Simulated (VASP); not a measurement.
Calculation: LDA (Ceperley-Alder, Perdew-Zunger), VASP's LDA PAW potentials (set 64) (plane waves; VASP).

VASP input:

### INCAR
```
SYSTEM = MoSe2
PREC = Accurate; ENCUT = 400; LREAL = F
LASPH = T; NBANDS = 93
EDIFF = 1E-7; NELM = 100; ALGO = Normal
LMAXMIX = 4
ISMEAR = 0; SIGMA = 0.01
LWAVE = F; LCHARG = F; NEDOS = 1001
LOPTICS = T; CSHIFT = 0.1
```

**POSCAR**
```
MoSe2
1
    1.6251091624    -2.8147720434    -0.0000000000
    1.6251091624     2.8147720434    -0.0000000000
   -0.0000000000    -0.0000000000    12.7050749393
Mo Se
2 4
Direct
  0.3333330000   0.6666670000   0.2500000000
  0.6666670000   0.3333330000   0.7500000000
  0.3333330000   0.6666670000   0.8806838963
  0.6666670000   0.3333330000   0.3806838963
  0.6666670000   0.3333330000   0.1193161037
  0.3333330000   0.6666670000   0.6193161037
```

KPOINTS:
```
Automatic
0
G
 18 18 4
```

POTCAR, in this order: Mo_sv Se (LDA.64 set). Program: vasp_std.

Output of the run:

File OSZICAR:
```
       N       E                     dE             d eps       ncg     rms          rms(c)
DAV:   1     0.449881759310E+03    0.44988E+03   -0.19521E+04 21198   0.428E+02
DAV:   2    -0.288415581838E+02   -0.47872E+03   -0.45290E+03 23792   0.172E+02
DAV:   3    -0.471866880727E+02   -0.18345E+02   -0.18091E+02 24375   0.351E+01
DAV:   4    -0.472795239347E+02   -0.92836E-01   -0.92810E-01 23788   0.249E+00
DAV:   5    -0.472800752804E+02   -0.55135E-03   -0.55133E-03 23674   0.174E-01    0.276E+01
DAV:   6    -0.459623857393E+02    0.13177E+01   -0.20072E+00 23685   0.708E+00    0.786E+00
DAV:   7    -0.456863518872E+02    0.27603E+00   -0.19651E+00 22374   0.489E+00    0.800E+00
DAV:   8    -0.452722518982E+02    0.41410E+00   -0.33133E-01 22576   0.258E+00    0.978E-01
DAV:   9    -0.452663515621E+02    0.59003E-02   -0.31514E-02 23248   0.488E-01    0.267E-01
DAV:  10    -0.452661903853E+02    0.16118E-03   -0.66039E-04 23585   0.719E-02    0.131E-01
DAV:  11    -0.452662053458E+02   -0.14961E-04   -0.11464E-04 23469   0.277E-02    0.383E-02
DAV:  12    -0.452661910079E+02    0.14338E-04   -0.14896E-05 22430   0.150E-02    0.747E-03
DAV:  13    -0.452661908675E+02    0.14043E-06   -0.23093E-06 24511   0.332E-03    0.526E-03
DAV:  14    -0.452661907918E+02    0.75745E-07   -0.90367E-08 20359   0.107E-03
   1 F= -.45266191E+02 E0= -.45266191E+02  d E =-.152718E-37
 imaginary and real dielectric function
```

File OUTCAR:
```
------------------------ aborting loop because EDIFF is reached ----------------------------------------
  FORCE on cell =-STRESS in cart. coord.  units (eV):
  Direction    XX          YY          ZZ          XY          YZ          ZX
  --------------------------------------------------------------------------------------
  Total       -0.0242049     -0.0242049      0.0075552     -0.0000000      0.0000000      0.0000000
  in kB       -0.3336419     -0.3336420      0.1041417     -0.0000000      0.0000000      0.0000000
  external PRESSURE =      -0.1877141 kB  Pullay stress =       0.0000000 kB
  volume of cell :      116.23
      direct lattice vectors                 reciprocal lattice vectors
     1.625109162 -2.814772043  0.000000000     0.307671639 -0.177634278  0.000000000
     1.625109162  2.814772043  0.000000000     0.307671639  0.177634278  0.000000000
     0.000000000  0.000000000 12.705074939     0.000000000  0.000000000  0.078708705
  FREE ENERGIE OF THE ION-ELECTRON SYSTEM (eV)
  ---------------------------------------------------
  free  energy   TOTEN  =       -45.2661907918 eV

  energy  without entropy=      -45.2661907918  energy(sigma->0) =      -45.26619079

 plasma frequency squared (from intraband transitions) (eV^2)
  --------------------------------------------------------------------------------------
       0.000       0.000       0.000
       0.000       0.000      -0.000
       0.000      -0.000       0.000

 plasma frequency squared (from interband transitions, int dw w eps(2)(w)) (eV^2)
  --------------------------------------------------------------------------------------
     531.240       0.000      -0.000       0.000       0.000      -0.000
       0.000      -0.000     531.241       0.000      -0.000      -0.000
       0.000       0.000      -0.000       0.000     534.238       0.000
```
(Selected blocks of OUTCAR.)

The compound is MoSe2 in the 2H layered structure. It was relaxed first.
